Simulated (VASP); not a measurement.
Consider the following.

```
LiI
1.0
    0.00000     3.01000     3.01000
    3.01000     0.00000     3.01000
    3.01000     3.01000     0.00000
Li I
1 1
Cartesian
  0.00000   0.00000   0.00000
  3.01000   3.01000   3.01000
```

Level of theory: PBE GGA, VASP's PBE PAW potentials (set 64) (plane waves; VASP). Settings: 600 eV cut-off, 8×8×8 Γ-centred mesh, Gaussian smearing of 0.050 eV, potentials Li_sv I.

Unless said otherwise, spin-orbit coupling is left out, though it shifts the bands of the heavy elements here.

Each row applies one change to this cell, which was relaxed at other settings and keeps the small stress of the first row; at a fixed cut-off the stress holds a Pulay part, so it need not integrate to ΔE exactly. Stress is in GPa, positive when the cell is compressed; gaps are those on the k-mesh, and 0.00 means metallic.

```csv
change,ΔE (meV/atom),σxx,σyy,σzz,"largest shear component, with its sign (GPa)",largest force (eV/Å),gap (eV)
none,0.0,-0.04,-0.04,-0.04,0.00,0.000,4.26
atom 1 (Li) moved by 0.100 Å along x,0.9,0.14,-0.05,-0.05,0.00,0.037,4.26
atom 1 (Li) moved by 0.075 Å along y,0.5,-0.05,0.06,-0.05,0.00,0.027,4.26
uniaxial strain of -1.5 % along x,0.7,0.50,0.16,0.16,0.00,0.000,4.30
shear strain γ_xz = -2.0 %,0.5,-0.03,-0.05,-0.03,0.29,0.000,4.19
isotropic strain of +2.0 %,(withheld),(withheld),(withheld),(withheld),(withheld),(withheld),(withheld)
atom 1 (Li) moved by -0.050 Å along y,0.2,-0.05,0.00,-0.05,0.00,0.017,4.26
shear strain γ_yz = +0.5 %,0.0,-0.04,-0.04,-0.04,-0.07,0.000,4.24
```

### Question
What belongs in the gaps?

### Answer

- isotropic strain of +2.0 %, ΔE (meV/atom): 5.6
- isotropic strain of +2.0 %, σxx: -1.07
- isotropic strain of +2.0 %, σyy: -1.07
- isotropic strain of +2.0 %, σzz: -1.07
- isotropic strain of +2.0 %, largest shear component, with its sign (GPa): 0.00
- isotropic strain of +2.0 %, largest force (eV/Å): 0.000
- isotropic strain of +2.0 %, gap (eV): 4.04

Failed runs are left out, and for metals the shear rows, which the mesh's noise covers.

The compound is LiI in the rock salt structure. The cell was not relaxed at this level.
